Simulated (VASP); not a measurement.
# ScTaB4 (TaScB4, AlB2-type layers in turn) (P6/mmm) in VASP: further runs, part 2 of 2

VASP 6.6.1.

## 3. Relaxation of cell and atoms, PBE

This run uses another cell than the first one, of 9.51 Å³/atom, 1.002 times its volume.

File INCAR:

```
  ALGO = Normal
  EDIFF = 1E-6
  EDIFFG = -0.005
  ENCUT = 600
  GGA = PE
  IBRION = 2
  ISIF = 3
  ISMEAR = 0
  LASPH = T
  LCHARG = F
  LREAL = F
  LWAVE = F
  NELM = 60
  NSW = 100
  PREC = Accurate
  SIGMA = 0.1
```

File KPOINTS:

```
k-points
0
Gamma
  9 9 4
```

File POSCAR:

```
ScTaB4
1.0
    3.1250000000      0.0000000000      0.0000000000
   -1.5625000000      2.7063300000      0.0000000000
    0.0000000000      0.0000000000      6.7500000000
Ta Sc B
1 1 4
Direct
    0.0000000000      0.0000000000      0.0000000000
    0.0000000000      0.0000000000      0.5000000000
    0.3333333300      0.6666666700      0.2500000000
    0.6666666700      0.3333333300      0.2500000000
    0.3333333300      0.6666666700      0.7500000000
    0.6666666700      0.3333333300      0.7500000000
```

Potentials or basis: VASP PAW PBE potentials, release 64 (Ta_pv, Sc_sv, B).

On the command line:

```bash
cat potpaw_PBE.64/Ta_pv/POTCAR potpaw_PBE.64/Sc_sv/POTCAR potpaw_PBE.64/B/POTCAR > POTCAR
mpirun -np 1 vasp_std > vasp.out
```

OUTCAR:

```text
EDIFF = 1E-6
   EDIFFG = -0.005
   ENCUT = 600
   GGA = PE
   IBRION = 2
   ISIF = 3
   ISMEAR = 0
   LASPH = T
   LREAL = F
   NELM = 60
   NSW = 100
   PREC = Accurate

 ion  position               nearest neighbor table
   1  0.000  0.000  0.000-   3 2.47   4 2.47   5 2.47   6 2.47   4 2.47   6 2.47   3 2.47   5 2.47
                             4 2.47   6 2.47   3 2.47   5 2.47   2 3.38   2 3.38
   2  0.000  0.000  0.500-   3 2.47   4 2.47   5 2.47   6 2.47   4 2.47   6 2.47   3 2.47   5 2.47
                             4 2.47   6 2.47   3 2.47   5 2.47   1 3.38   1 3.38
   3  0.333  0.667  0.250-   4 1.80   4 1.80   4 1.80   1 2.47   2 2.47   2 2.47   1 2.47   2 2.47
                             1 2.47
   4  0.667  0.333  0.250-   3 1.80   3 1.80   3 1.80   1 2.47   2 2.47   1 2.47   2 2.47   1 2.47
                             2 2.47
   5  0.333  0.667  0.750-   6 1.80   6 1.80   6 1.80   1 2.47   2 2.47   2 2.47   1 2.47   2 2.47
                             1 2.47
   6  0.667  0.333  0.750-   5 1.80   5 1.80   5 1.80   1 2.47   2 2.47   1 2.47   2 2.47   1 2.47
                             2 2.47

  LATTYP: Found a hexagonal cell.
 ALAT       =     3.1250000000
 C/A-ratio  =     2.1600000000

  Lattice vectors:

 A1 = (   3.1250000000,   0.0000000000,   0.0000000000)
 A2 = (  -1.5625000000,   2.7063300000,   0.0000000000)
 A3 = (   0.0000000000,   0.0000000000,   6.7500000000)

Analysis of symmetry for initial positions (statically):
=====================================================================
 Subroutine PRICEL returns:
 Original cell was already a primitive cell.

 Routine SETGRP: Setting up the symmetry group for a
 hexagonal supercell.

 Subroutine GETGRP returns: Found 24 space group operations
 (whereof 24 operations were pure point group operations)
 out of a pool of 24 trial point group operations.

The static configuration has the point symmetry D_6h.

Analysis of symmetry for dynamics (positions and initial velocities):
=====================================================================
 Subroutine PRICEL returns:
 Original cell was already a primitive cell.

 Routine SETGRP: Setting up the symmetry group for a
 hexagonal supercell.

 Subroutine GETGRP returns: Found 24 space group operations
 (whereof 24 operations were pure point group operations)
 out of a pool of 24 trial point group operations.

The dynamic configuration has the point symmetry D_6h.

 Subroutine INISYM returns: Found 24 space group operations
 (whereof 24 operations are pure point group operations),
 and found     1 'primitive' translations

----------------------------------------------------------------------------------------

                                     Primitive cell

  volume of cell :      57.0866

  direct lattice vectors                    reciprocal lattice vectors
     3.125000000  0.000000000  0.000000000     0.320000000  0.184752044  0.000000000
    -1.562500000  2.706330000  0.000000000     0.000000000  0.369504089  0.000000000
     0.000000000  0.000000000  6.750000000     0.000000000  0.000000000  0.148148148

  length of vectors
     3.125000000  3.125000531  6.750000000     0.369504151  0.369504089  0.148148148

  position of ions in fractional coordinates (direct lattice)
     0.000000000  0.000000000  0.000000000
     0.000000000  0.000000000  0.500000000
     0.333333330  0.666666670  0.250000000
     0.666666670  0.333333330  0.250000000
     0.333333330  0.666666670  0.750000000
     0.666666670  0.333333330  0.750000000

  ion indices of the primitive-cell ions
[... 60 lines left out ...]
 [... further k-points ...]
   k-points           NKPTS =     36   k-points in BZ     NKDIM =     36   number of bands    NBANDS=     21
   number of dos      NEDOS =    301   number of ions     NIONS =      6
   total plane-waves  NPLWV =  42336
   dimension x,y,z NGX =    28 NGY =   28 NGZ =   54
   dimension x,y,z NGXF=    56 NGYF=   56 NGZF=  108
   ions per type =               1   1   4
   NGX,Y,Z   is equivalent  to a cutoff of  14.90, 14.90, 13.30 a.u.
   NGXF,Y,Z  is equivalent  to a cutoff of  29.79, 29.79, 26.60 a.u.
 SYSTEM =  unknown system
   PREC   = accura    normal or accurate (medium, high low for compatibility)
   ISTART =      0    job   : 0-new  1-cont  2-samecut
   ICHARG =      2    charge: 1-file 2-atom 10-const
   ISPIN  =      1    spin polarized calculation?
   LNONCOLLINEAR =      F non collinear calculations
   LSORBIT =      F    spin-orbit coupling
   LASPH  =      T    aspherical Exc in radial PAW
   ENCUT  =  600.0 eV  44.10 Ry    6.64 a.u.   6.24  6.24 13.48*2*pi/ulx,y,z
   NELM   =     60;   NELMIN=  2; NELMDL= -5     # of ELM steps
   EDIFF  = 0.1E-05   stopping-criterion for ELM
   LREAL  =      F    real-space projection
   EDIFFG = -.5E-02   stopping-criterion for IOM
   NSW    =    100    number of steps for IOM
   IBRION =      2    ionic relax: 0-MD 1-quasi-New 2-CG
   NFREE  =      1    steps in history (QN), initial steepest desc. (CG)
   ISIF   =      3    stress and relaxation
   ISYM   =      2    0-nonsym 1-usesym 2-fastsym
   POTIM  = 0.5000    time-step for ionic-motion
   TEBEG  =    0.0;   TEEND  =   0.0 temperature during run
   PSTRESS=    0.0 pullay stress
   NELECT =      34.0000    total number of electrons
   NUPDOWN=      -1.0000    fix difference up-down
   EMIN   =  10.00;   EMAX   =-10.00  energy-range for DOS
   EFERMI =   0.00;   METHOD = LEGACY
   ISMEAR =     0;   SIGMA  =   0.10  broadening in eV -4-tet -1-fermi 0-gaus
   EFERMI_NEDOS =   21; number of points for ismear=-14 and -15
   IALGO  =     38    algorithm
   IMIX   =      4    mixing-type and parameters
     AMIX     =   0.40;   BMIX     =  1.00
     AMIX_MAG =   1.60;   BMIX_MAG =  1.00
  volume/ion in A,a.u.               =       9.51        64.21
  Fermi-wavevector in a.u.,A,eV,Ry     =   1.377388  2.602886 25.812941  1.897198
  Thomas-Fermi vector in A             =   2.502546
   LORBIT       =      0    0 simple, 1 ext, 2 COOP (PROOUT), +10 PAW based schemes
   GGA     = PE    functional components
   LHFCALC =     F    Hartree Fock is set to
   AEXX    =    0.0000 exact exchange contribution
   IVDW    =     0    specifies the selected vdW correction
   LEPSILON=     F    determine dielectric tensor
   LRPA    =     F    only Hartree local field effects (RPA)
 conjugate gradient relaxation of ions
 non-spin polarized calculation
 Gauss-broadening in eV      SIGMA  =   0.10
  energy-cutoff  :      600.00
  volume of cell :       57.09
 maximum number of plane-waves:      1923
 NGX is ok and might be reduce to    28
   NGX = 13   NGY = 13   NGZ = 27

--------------------------------------- Ionic step        1  -------------------------------------------

 number of electron      34.0000001 magnetization

 Free energy of the ion-electron system (eV)
  ---------------------------------------------------
  ext. energy  EPLUGINS =         0.00000000
  ---------------------------------------------------
  free energy    TOTEN  =       -50.10720198 eV

  energy without entropy =      -50.10010418  energy(sigma->0) =      -50.10365308

------------------------ aborting loop because EDIFF is reached ----------------------------------------

  FORCE on cell =-STRESS in cart. coord.  units (eV):
  Direction    XX          YY          ZZ          XY          YZ          ZX
  --------------------------------------------------------------------------------------
  -------------------------------------------------------------------------------------
  Total       -1.6204258     -1.6204265      1.4889690      0.0000000      0.0000000      0.0000000
  in kB      -45.4783998    -45.4784204     41.7889711      0.0000000      0.0000000      0.0000000
  external PRESSURE =     -16.3892830 kB  Pullay stress =       0.0000000 kB
[... 227 lines left out ...]
--------------------------------------- Ionic step        7  -------------------------------------------

 number of electron      34.0000000 magnetization

 Free energy of the ion-electron system (eV)
  ---------------------------------------------------
  ext. energy  EPLUGINS =         0.00000000
  ---------------------------------------------------
  free energy    TOTEN  =       -50.16663564 eV

  energy without entropy =      -50.15763096  energy(sigma->0) =      -50.16213330

 E-fermi :   7.7669     XC(G=0): -12.5693

 val. band max:        7.7504598807   @ k =   0.2222   0.2222   0.0000
 cond. band min:       7.7802062495   @ k =   0.2222   0.2222   0.2500
 fundamental gap:      0.0297463688
 Fermi energy:         7.7669284817

 k-point     1 :       0.0000    0.0000    0.0000
  band No.  band energies     occupation
      1     -40.9515      2.00000
      2     -27.5444      2.00000
      3     -27.0809      2.00000
      4     -27.0809      2.00000
      5     -19.8709      2.00000
      6     -19.3202      2.00000
[... 565 lines left out ...]
     20      10.2282      0.00000
     21      11.5652      0.00000

 [... further k-points ...]
[... 5 lines left out ...]
  --------------------------------------------------------------------------------------
  -------------------------------------------------------------------------------------
  Total        0.0257620      0.0257620      0.0110662      0.0000000      0.0000000     -0.0000000
  in kB        0.7234976      0.7234979      0.3107828      0.0000000      0.0000000     -0.0000000
  external PRESSURE =       0.5859261 kB  Pullay stress =       0.0000000 kB
[... 21 lines left out ...]
  FREE ENERGIE OF THE ION-ELECTRON SYSTEM (eV)
  ---------------------------------------------------
  free  energy   TOTEN  =       -50.1666356353 eV

  energy  without entropy=      -50.1576309570  energy(sigma->0) =      -50.16213330

 reached required accuracy - stopping structural energy minimisation
```

OSZICAR:

```text
N       E                     dE             d eps       ncg     rms          rms(c)
DAV:   1     0.377580240585E+03    0.37758E+03   -0.18590E+04  1520   0.188E+03
DAV:   2    -0.201880859881E+02   -0.39777E+03   -0.39122E+03  1592   0.551E+02
DAV:   3    -0.556210576560E+02   -0.35433E+02   -0.34485E+02  2305   0.145E+02
DAV:   4    -0.568086671013E+02   -0.11876E+01   -0.11722E+01  2220   0.252E+01
[... 54 lines left out ...]
DAV:   1    -0.501667294701E+02   -0.35407E-03   -0.39081E-02  1527   0.191E+00    0.155E-01
DAV:   2    -0.501666896429E+02    0.39827E-04   -0.12227E-03  2260   0.373E-01    0.727E-02
DAV:   3    -0.501666480859E+02    0.41557E-04   -0.15042E-04  2388   0.102E-01    0.330E-02
DAV:   4    -0.501666357855E+02    0.12300E-04   -0.66860E-05  2528   0.748E-02    0.933E-03
DAV:   5    -0.501666356353E+02    0.15023E-06   -0.52163E-06  2052   0.179E-02
   7 F= -.50166636E+02 E0= -.50162133E+02  d E =-.285516E-02
```

Run time: 2.6 min. Hardware: 1 thread of Intel Xeon 6975P-C (Granite Rapids), shared host; peak memory 0.25 GiB.

Results:

* Free energy: -50.1666 eV
* Relaxed volume: 9.51 Å³/atom
* Relaxed cell: a = 3.095 Å, b = 3.095 Å, c = 6.878 Å, α = 90.00°, β = 90.00°, γ = 120.00°
* Space group after relaxing (to 0.05 Å): P6/mmm (No. 191)
* Energy gained by relaxing: 9.9 meV/atom
* Ionic steps: 7
* Pressure after relaxing: 0.1 GPa
* Band gap on the k mesh: zero (band 17 reaches 7.83 eV, above the bottom of band 18 at 7.53 eV)

The path:
```
step  energy change (eV)  largest force (eV/Å)  pressure (GPa)  volume (Å³)
   1              0.0000                0.3762           -1.64        57.09
   2             -0.0439                0.1907            2.96        56.27
   3             -0.0439                0.1909            2.97        56.28
   4             -0.0555                0.0768           -1.41        57.39
   5             -0.0566                0.1018           -0.43        57.13
   6             -0.0592                0.0309           -0.08        57.07
   7             -0.0594                0.0004            0.06        57.05
```

Final structure:
```
CELL_PARAMETERS angstrom
3.09486 0.00000 0.00000
-1.54743 2.68023 0.00000
0.00000 0.00000 6.87764
ATOMIC_POSITIONS crystal
Ta 0.00000 0.00000 0.00000
Sc 0.00000 0.00000 0.50000
B 0.33333 0.66667 0.24410
B 0.66667 0.33333 0.24410
B 0.33333 0.66667 0.75590
B 0.66667 0.33333 0.75590
```

Levels at points of the mesh, in eV from the Fermi level:
| k point | band 13 | band 14 | band 15 | band 16 | band 17 | band 18 | band 19 | band 20 | band 21 |
| --- | --- | --- | --- | --- | --- | --- | --- | --- | --- |
| (0.00, 0.00, 0.00) | -2.93 | -2.76 | -1.05 | -1.05 | -0.24 | -0.24 | 0.85 | 0.85 | 1.89 |
| (0.00, 0.00, 0.50) | -3.00 | -1.66 | -1.66 | -0.64 | 0.06 | 0.06 | 0.82 | 2.00 | 2.00 |

Caveat: spin-orbit coupling is left out, which moves the levels of the heavy elements.
